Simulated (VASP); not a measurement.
# ZrBi (CsCl type) (Pm-3m) in VASP: further runs

Runs on ZrBi (CsCl type). Level: PBE. Tasks: single point.

Everything below comes from runs of VASP 6.6.1. Logs are shortened: lines on timing, memory, paths and dates and some standing lists are left out, and cuts for length are marked.

**1. The cell of the first run**

It takes space group Pm-3m (No. 221, cubic). Conventional cell: a = 3.368 Å, b = 3.368 Å, c = 3.368 Å, α = 90.00°, β = 90.00°, γ = 90.00°. Within 3.8 Å of Zr (site symmetry m-3m) lie 8 Bi at 2.92 Å and 6 Zr at 3.37 Å. Bi (site symmetry m-3m) has 8 Zr at 2.92 Å and 6 Bi at 3.37 Å within 3.8 Å.

**2. Single point, PBE**

Input file INCAR:

```
ALGO = Normal
EDIFF = 1E-6
ENCUT = 500
GGA = PE
GGA_COMPAT = F
ISIF = 2
ISMEAR = 1
LASPH = T
LCHARG = F
LREAL = F
LWAVE = F
NBANDS = 20
NELM = 120
PREC = Accurate
SIGMA = 0.025
```

Input file KPOINTS:

```
k-points
0
Gamma
  11 11 11
```

Input file POSCAR:

```
ZrBi
1.0
    3.3681006323      0.0000000000      0.0000000000
    0.0000000000      3.3681006323      0.0000000000
    0.0000000000      0.0000000000      3.3681006323
Zr Bi
1 1
Direct
    0.0000000000      0.0000000000      0.0000000000
    0.5000000000      0.5000000000      0.5000000000
```

Potentials or basis: VASP PAW PBE potentials, release 64 (Zr_sv, Bi_d).

Command:

```console
> cat potpaw_PBE.64/Zr_sv/POTCAR potpaw_PBE.64/Bi_d/POTCAR > POTCAR
> mpirun -np 1 vasp_std > vasp.out
```

OUTCAR:

```text
EDIFF = 1E-6
   ENCUT = 500
   GGA = PE
   ISIF = 2
   ISMEAR = 1
   LASPH = T
   LREAL = F
   NELM = 120
   PREC = Accurate

 ion  position               nearest neighbor table
   1  0.000  0.000  0.000-   2 2.92   2 2.92   2 2.92   2 2.92   2 2.92   2 2.92   2 2.92   2 2.92

   2  0.500  0.500  0.500-   1 2.92   1 2.92   1 2.92   1 2.92   1 2.92   1 2.92   1 2.92   1 2.92

  LATTYP: Found a simple cubic cell.
 ALAT       =     3.3681006323

  Lattice vectors:

 A1 = (   3.3681006323,   0.0000000000,   0.0000000000)
 A2 = (   0.0000000000,   3.3681006323,   0.0000000000)
 A3 = (   0.0000000000,   0.0000000000,   3.3681006323)

Analysis of symmetry for initial positions (statically):
=====================================================================
 Subroutine PRICEL returns:
 Original cell was already a primitive cell.

 Routine SETGRP: Setting up the symmetry group for a
 simple cubic supercell.

 Subroutine GETGRP returns: Found 48 space group operations
 (whereof 48 operations were pure point group operations)
 out of a pool of 48 trial point group operations.

The static configuration has the point symmetry O_h .

Analysis of symmetry for dynamics (positions and initial velocities):
=====================================================================
 Subroutine PRICEL returns:
 Original cell was already a primitive cell.

 Routine SETGRP: Setting up the symmetry group for a
 simple cubic supercell.

 Subroutine GETGRP returns: Found 48 space group operations
 (whereof 48 operations were pure point group operations)
 out of a pool of 48 trial point group operations.

The dynamic configuration has the point symmetry O_h .

 Subroutine INISYM returns: Found 48 space group operations
 (whereof 48 operations are pure point group operations),
 and found     1 'primitive' translations

----------------------------------------------------------------------------------------

                                     Primitive cell

  volume of cell :      38.2081

  direct lattice vectors                    reciprocal lattice vectors
     3.368100632  0.000000000  0.000000000     0.296903243  0.000000000  0.000000000
     0.000000000  3.368100632  0.000000000     0.000000000  0.296903243  0.000000000
     0.000000000  0.000000000  3.368100632     0.000000000  0.000000000  0.296903243

  length of vectors
     3.368100632  3.368100632  3.368100632     0.296903243  0.296903243  0.296903243

  position of ions in fractional coordinates (direct lattice)
     0.000000000  0.000000000  0.000000000
     0.500000000  0.500000000  0.500000000

  ion indices of the primitive-cell ions
   primitive index   ion index
                 1           1
                 2           2

----------------------------------------------------------------------------------------

 KPOINTS: k-points

Automatic generation of k-mesh.
 Grid dimensions read from file:
 generate k-points for:   11   11   11

 Generating k-lattice:

  Cartesian coordinates                     Fractional coordinates (reciprocal lattice)
     0.026991204  0.000000000  0.000000000     0.090909091  0.000000000  0.000000000
     0.000000000  0.026991204  0.000000000     0.000000000  0.090909091  0.000000000
     0.000000000  0.000000000  0.026991204     0.000000000  0.000000000  0.090909091

  Length of vectors
     0.026991204  0.026991204  0.026991204

  Shift w.r.t. Gamma in fractional coordinates (k-lattice)
     0.000000000  0.000000000  0.000000000

 Subroutine IBZKPT returns following result:
 ===========================================

 Found     56 irreducible k-points:

 Following reciprocal coordinates:
            Coordinates               Weight
  0.000000  0.000000  0.000000      1.000000
  0.090909  0.000000  0.000000      6.000000
  0.181818  0.000000  0.000000      6.000000
  0.272727  0.000000  0.000000      6.000000
  0.363636  0.000000  0.000000      6.000000
  0.454545  0.000000  0.000000      6.000000
[... 16 lines left out ...]
  0.181818  0.090909  0.090909     24.000000
  0.272727  0.090909  0.090909     24.000000
 [... further k-points ...]
   k-points           NKPTS =     56   k-points in BZ     NKDIM =     56   number of bands    NBANDS=     20
   number of dos      NEDOS =    301   number of ions     NIONS =      2
   total plane-waves  NPLWV =  21952
   dimension x,y,z NGX =    28 NGY =   28 NGZ =   28
   dimension x,y,z NGXF=    56 NGYF=   56 NGZF=   56
   ions per type =               1   1
   NGX,Y,Z   is equivalent  to a cutoff of  13.82, 13.82, 13.82 a.u.
   NGXF,Y,Z  is equivalent  to a cutoff of  27.64, 27.64, 27.64 a.u.
 SYSTEM =  unknown system
   PREC   = accura    normal or accurate (medium, high low for compatibility)
   ISTART =      0    job   : 0-new  1-cont  2-samecut
   ICHARG =      2    charge: 1-file 2-atom 10-const
   ISPIN  =      1    spin polarized calculation?
   LNONCOLLINEAR =      F non collinear calculations
   LSORBIT =      F    spin-orbit coupling
   LASPH  =      T    aspherical Exc in radial PAW
   ENCUT  =  500.0 eV  36.75 Ry    6.06 a.u.   6.14  6.14  6.14*2*pi/ulx,y,z
   NELM   =    120;   NELMIN=  2; NELMDL= -5     # of ELM steps
   EDIFF  = 0.1E-05   stopping-criterion for ELM
   LREAL  =      F    real-space projection
   EDIFFG = 0.1E-04   stopping-criterion for IOM
   NSW    =      0    number of steps for IOM
   IBRION =     -1    ionic relax: 0-MD 1-quasi-New 2-CG
   NFREE  =      0    steps in history (QN), initial steepest desc. (CG)
   ISIF   =      2    stress and relaxation
   ISYM   =      2    0-nonsym 1-usesym 2-fastsym
   POTIM  = 0.5000    time-step for ionic-motion
   TEBEG  =    0.0;   TEEND  =   0.0 temperature during run
   PSTRESS=    0.0 pullay stress
   NELECT =      27.0000    total number of electrons
   NUPDOWN=      -1.0000    fix difference up-down
   EMIN   =  10.00;   EMAX   =-10.00  energy-range for DOS
   EFERMI =   0.00;   METHOD = LEGACY
   ISMEAR =     1;   SIGMA  =   0.03  broadening in eV -4-tet -1-fermi 0-gaus
   EFERMI_NEDOS =   21; number of points for ismear=-14 and -15
   IALGO  =     38    algorithm
   IMIX   =      4    mixing-type and parameters
     AMIX     =   0.40;   BMIX     =  1.00
     AMIX_MAG =   1.60;   BMIX_MAG =  1.00
  volume/ion in A,a.u.               =      19.10       128.92
  Fermi-wavevector in a.u.,A,eV,Ry     =   1.458180  2.755560 28.929902  2.126288
  Thomas-Fermi vector in A             =   2.574894
   LORBIT       =      0    0 simple, 1 ext, 2 COOP (PROOUT), +10 PAW based schemes
   GGA     = PE    functional components
   LHFCALC =     F    Hartree Fock is set to
   AEXX    =    0.0000 exact exchange contribution
   IVDW    =     0    specifies the selected vdW correction
   LEPSILON=     F    determine dielectric tensor
   LRPA    =     F    only Hartree local field effects (RPA)
 non-spin polarized calculation
 Methfessel and Paxton  Order N= 1 SIGMA  =   0.03
  energy-cutoff  :      500.00
  volume of cell :       38.21
 maximum number of plane-waves:       986
 NGX is ok and might be reduce to    28
   NGX = 13   NGY = 13   NGZ = 13

 number of electron      27.0000003 magnetization

 Free energy of the ion-electron system (eV)
  ---------------------------------------------------
  ext. energy  EPLUGINS =         0.00000000
  ---------------------------------------------------
  free energy    TOTEN  =       -11.87494129 eV

  energy without entropy =      -11.87432959  energy(sigma->0) =      -11.87473739

 E-fermi :  12.9924     XC(G=0): -12.4358

 val. band max:       12.9912993101   @ k =   0.4545   0.3636   0.1818
 cond. band min:      12.9951012470   @ k =   0.2727   0.1818   0.1818
 fundamental gap:      0.0038019369
 Fermi energy:        12.9923542804

 k-point     1 :       0.0000    0.0000    0.0000
  band No.  band energies     occupation
      1     -35.3954      2.00000
      2     -13.4140      2.00000
      3     -13.4140      2.00000
      4     -13.4140      2.00000
      5      -9.7386      2.00000
      6      -9.7386      2.00000
[... 12 lines left out ...]
     19      19.1079      0.00000
     20      24.5056      0.00000

 k-point     2 :       0.0909    0.0000    0.0000
  band No.  band energies     occupation
      1     -35.3929      2.00000
      2     -13.4535      2.00000
      3     -13.4152      2.00000
      4     -13.4152      2.00000
      5      -9.7370      2.00000
      6      -9.7179      2.00000
[... 12 lines left out ...]
     19      19.7917      0.00000
     20      23.1951      0.00000

 k-point     3 :       0.1818    0.0000    0.0000
  band No.  band energies     occupation
      1     -35.3861      2.00000
      2     -13.5575      2.00000
      3     -13.4184      2.00000
      4     -13.4184      2.00000
      5      -9.7329      2.00000
      6      -9.6624      2.00000
[... 12 lines left out ...]
     19      20.9026      0.00000
     20      21.8982      0.00000

 k-point     4 :       0.2727    0.0000    0.0000
  band No.  band energies     occupation
      1     -35.3772      2.00000
      2     -13.6899      2.00000
      3     -13.4226      2.00000
      4     -13.4226      2.00000
      5      -9.7273      2.00000
      6      -9.5896      2.00000
[... 12 lines left out ...]
     19      20.8427      0.00000
     20      21.4782      0.00000

 k-point     5 :       0.3636    0.0000    0.0000
  band No.  band energies     occupation
      1     -35.3690      2.00000
      2     -13.8081      2.00000
      3     -13.4265      2.00000
      4     -13.4265      2.00000
      5      -9.7223      2.00000
      6      -9.5266      2.00000
[... 12 lines left out ...]
     19      20.1956      0.00000
     20      21.4004      0.00000
[... 353 lines left out ...]
      6      -9.6175      2.00000
[... 12 lines left out ...]
     19      19.5581      0.00000
     20      22.0917      0.00000

 k-point    22 :       0.0909    0.0909    0.0909
  band No.  band energies     occupation
      1     -35.3879      2.00000
      2     -13.4692      2.00000
      3     -13.4453      2.00000
      4     -13.4453      2.00000
      5      -9.7059      2.00000
      6      -9.7059      2.00000
[... 12 lines left out ...]
     19      21.3210      0.00000
     20      23.3629      0.00000

 k-point    23 :       0.1818    0.0909    0.0909
  band No.  band energies     occupation
      1     -35.3812      2.00000
      2     -13.5559      2.00000
      3     -13.4526      2.00000
      4     -13.4484      2.00000
      5      -9.7030      2.00000
      6      -9.6516      2.00000
[... 12 lines left out ...]
     19      22.3074      0.00000
     20      22.4924      0.00000

 k-point    24 :       0.2727    0.0909    0.0909
  band No.  band energies     occupation
      1     -35.3725      2.00000
      2     -13.6809      2.00000
      3     -13.4526      2.00000
      4     -13.4479      2.00000
      5      -9.6990      2.00000
      6      -9.5813      2.00000
[... 12 lines left out ...]
     19      21.3999      0.00000
     20      22.9384      0.00000

 [... further k-points ...]
[... 5 lines left out ...]
  --------------------------------------------------------------------------------------
  -------------------------------------------------------------------------------------
  Total        8.9310929      8.9310929      8.9310929     -0.0000000      0.0000000      0.0000000
  in kB      374.5070630    374.5070630    374.5070630     -0.0000000      0.0000000      0.0000000
  external PRESSURE =     374.5070630 kB  Pullay stress =       0.0000000 kB

 VOLUME and BASIS-vectors are now :
 -----------------------------------------------------------------------------
  energy-cutoff  :      500.00
  volume of cell :       38.21
      direct lattice vectors                 reciprocal lattice vectors
     3.368100632  0.000000000  0.000000000     0.296903243  0.000000000  0.000000000
     0.000000000  3.368100632  0.000000000     0.000000000  0.296903243  0.000000000
     0.000000000  0.000000000  3.368100632     0.000000000  0.000000000  0.296903243

 POSITION                                       TOTAL-FORCE (eV/Angst)
 -----------------------------------------------------------------------------------
      0.00000      0.00000      0.00000         0.000000      0.000000      0.000000
      1.68405      1.68405      1.68405         0.000000      0.000000      0.000000
 -----------------------------------------------------------------------------------
    total drift:                                0.000000      0.000000      0.000000

  FREE ENERGIE OF THE ION-ELECTRON SYSTEM (eV)
  ---------------------------------------------------
  free  energy   TOTEN  =       -11.8749412902 eV

  energy  without entropy=      -11.8743295872  energy(sigma->0) =      -11.87473739
```

It took 42 s on 1 thread of Intel Xeon (Emerald Rapids), shared host; peak memory 0.18 GiB.

Results:

```yaml
Free_energy: -11.8749 eV
Pressure: 37.5 GPa
Band_gap_on_the_k_mesh: zero (an odd number of electrons rules out a gap without spin polarisation)
```

Levels at points of the mesh, in eV from the Fermi level:
| k point | band 9 | band 10 | band 11 | band 12 | band 13 | band 14 | band 15 | band 16 | band 17 | band 18 |
| --- | --- | --- | --- | --- | --- | --- | --- | --- | --- | --- |
| (0.00, 0.00, 0.00) | -22.53 | -13.86 | -1.67 | -1.67 | 1.45 | 1.45 | 1.45 | 3.05 | 3.05 | 3.05 |

Caveat: the cell stands under pressure; spin-orbit coupling is left out, which moves the levels of the heavy elements.

**3. Single point, PBE (12.25 Å³/atom)**

This run uses another cell than the first one, of 12.25 Å³/atom.

Input file INCAR:

```
  ALGO = Normal
  EDIFF = 1E-6
  ENCUT = 500
  GGA = PE
  GGA_COMPAT = False
  ISIF = 2
  ISMEAR = -1
  LASPH = True
  LCHARG = True
  LELF = True
  LREAL = False
  LVHAR = True
  LWAVE = False
  NBANDS = 20
  NELM = 120
  PREC = Accurate
  SIGMA = 0.08
```

KPOINTS is that of step 2.

Input file POSCAR:

```
ZrBi
1.0
    2.9040908119      0.0000000000      0.0000000000
    0.0000000000      2.9040908119      0.0000000000
    0.0000000000      0.0000000000      2.9040908119
Zr Bi
1 1
Direct
    0.0000000000      0.0000000000      0.0000000000
    0.5000000000      0.5000000000      0.5000000000
```

Potentials or basis: VASP PAW PBE potentials, release 64 (Zr_sv, Bi_d).

Command:

```console
> cat potpaw_PBE.64/Zr_sv/POTCAR potpaw_PBE.64/Bi_d/POTCAR > POTCAR
> mpirun -np 1 vasp_std > vasp.out
```

OUTCAR:

```text
EDIFF = 1E-6
   ENCUT = 500
   GGA = PE
   ISIF = 2
   ISMEAR = -1
   LASPH = True
   LREAL = False
   NELM = 120
   PREC = Accurate

 ion  position               nearest neighbor table
   1  0.000  0.000  0.000-   2 2.52   2 2.52   2 2.52   2 2.52   2 2.52   2 2.52   2 2.52   2 2.52

   2  0.500  0.500  0.500-   1 2.52   1 2.52   1 2.52   1 2.52   1 2.52   1 2.52   1 2.52   1 2.52

  LATTYP: Found a simple cubic cell.
 ALAT       =     2.9040908119

  Lattice vectors:

 A1 = (   2.9040908119,   0.0000000000,   0.0000000000)
 A2 = (   0.0000000000,   2.9040908119,   0.0000000000)
 A3 = (   0.0000000000,   0.0000000000,   2.9040908119)

Analysis of symmetry for initial positions (statically):
=====================================================================
 Subroutine PRICEL returns:
 Original cell was already a primitive cell.

 Routine SETGRP: Setting up the symmetry group for a
 simple cubic supercell.

 Subroutine GETGRP returns: Found 48 space group operations
 (whereof 48 operations were pure point group operations)
 out of a pool of 48 trial point group operations.

[... 153 lines left out ...]

 Free energy of the ion-electron system (eV)
  ---------------------------------------------------
  ext. energy  EPLUGINS =         0.00000000
  ---------------------------------------------------
  free energy    TOTEN  =        -1.74880035 eV

  energy without entropy =       -1.73804540  energy(sigma->0) =       -1.74342288

 E-fermi :  21.5667     XC(G=0): -15.0218

 val. band max:       21.5074031638   @ k =   0.1818   0.0909   0.0909
 cond. band min:      21.6487274098   @ k =   0.3636   0.3636   0.0000
 fundamental gap:      0.1413242460
 Fermi energy:        21.5666901255

 k-point     1 :       0.0000    0.0000    0.0000
  band No.  band energies     occupation
      1     -26.4585      2.00000
      2      -4.3527      2.00000
      3      -4.3527      2.00000
      4      -4.3527      2.00000
      5      -3.4102      2.00000
      6      -3.4102      2.00000
[... 541 lines left out ...]
     19      31.6459      0.00000
     20      34.7312      0.00000

 [... further k-points ...]
[... 5 lines left out ...]
  --------------------------------------------------------------------------------------
  -------------------------------------------------------------------------------------
  Total       41.3234994     41.3234994     41.3234994      0.0000000      0.0000000     -0.0000000
  in kB     2703.1932596   2703.1932596   2703.1932596      0.0000000      0.0000000     -0.0000000
  external PRESSURE =    2703.1932596 kB  Pullay stress =       0.0000000 kB

 VOLUME and BASIS-vectors are now :
 -----------------------------------------------------------------------------
  energy-cutoff  :      500.00
  volume of cell :       24.49
      direct lattice vectors                 reciprocal lattice vectors
     2.904090812  0.000000000  0.000000000     0.344341849  0.000000000  0.000000000
     0.000000000  2.904090812  0.000000000     0.000000000  0.344341849  0.000000000
     0.000000000  0.000000000  2.904090812     0.000000000  0.000000000  0.344341849

 POSITION                                       TOTAL-FORCE (eV/Angst)
 -----------------------------------------------------------------------------------
      0.00000      0.00000      0.00000         0.000000      0.000000      0.000000
      1.45205      1.45205      1.45205         0.000000      0.000000      0.000000
 -----------------------------------------------------------------------------------
    total drift:                                0.000000      0.000000     -0.000000

  FREE ENERGIE OF THE ION-ELECTRON SYSTEM (eV)
  ---------------------------------------------------
  free  energy   TOTEN  =        -1.7488003538 eV

  energy  without entropy=       -1.7380454005  energy(sigma->0) =       -1.74342288
```

OSZICAR:

```text
N       E                     dE             d eps       ncg     rms          rms(c)
DAV:   1     0.296857400670E+03    0.29686E+03   -0.14477E+04  2300   0.190E+03
DAV:   2     0.176708230962E+02   -0.27919E+03   -0.27114E+03  2280   0.485E+02
DAV:   3    -0.126709771499E+01   -0.18938E+02   -0.18506E+02  2640   0.124E+02
DAV:   4    -0.215850829458E+01   -0.89141E+00   -0.88487E+00  3408   0.221E+01
DAV:   5    -0.217932448029E+01   -0.20816E-01   -0.20801E-01  2660   0.301E+00    0.434E+01
DAV:   6    -0.186574923414E+01    0.31358E+00   -0.26093E-01  3364   0.962E+00    0.242E+01
DAV:   7    -0.175222341896E+01    0.11353E+00   -0.26001E-01  3672   0.902E+00    0.908E-01
DAV:   8    -0.174880348255E+01    0.34199E-02   -0.26066E-02  2896   0.216E+00    0.272E-01
DAV:   9    -0.174882538941E+01   -0.21907E-04   -0.11902E-03  3248   0.395E-01    0.397E-02
DAV:  10    -0.174880240435E+01    0.22985E-04   -0.58148E-05  3028   0.916E-02    0.173E-02
DAV:  11    -0.174880068413E+01    0.17202E-05   -0.40518E-06  2608   0.179E-02    0.319E-03
DAV:  12    -0.174880035385E+01    0.33028E-06   -0.28279E-07  1508   0.111E-02
   1 F= -.17488004E+01 E0= -.17434229E+01  d E =-.107550E-01
```

stdout:

```text
POSCAR found type information on POSCAR ZrBi
 POSCAR found :  2 types and       2 ions
 scaLAPACK will be used
 LDA part: xc-table for (Slater+PW92), standard interpolation
 POSCAR, INCAR and KPOINTS ok, starting setup
 FFT: planning ... GRIDC
 FFT: planning ... GRID_SOFT
 FFT: planning ... GRID
 WAVECAR not read
 entering main loop
```

Wall time 17 s (1 thread of Intel Xeon 8481C, shared host); peak memory 0.16 GiB.

Results:

```
Free energy            : -1.7488 eV
Pressure               : 270.3 GPa
Band gap on the k mesh : zero (an odd number of electrons rules out a gap without spin polarisation)
```

Levels at points of the mesh, in eV from the Fermi level:
```tsv
k point	band 11	band 12	band 13	band 14	band 15	band 16
(0.00, 0.00, 0.00)	-3.33	-3.33	3.24	3.24	3.24	4.42
```

Caveat: the cell stands under pressure; spin-orbit coupling is left out, which moves the levels of the heavy elements.

The gap in the log of VASP goes by the Fermi energy; the results here count the filled bands.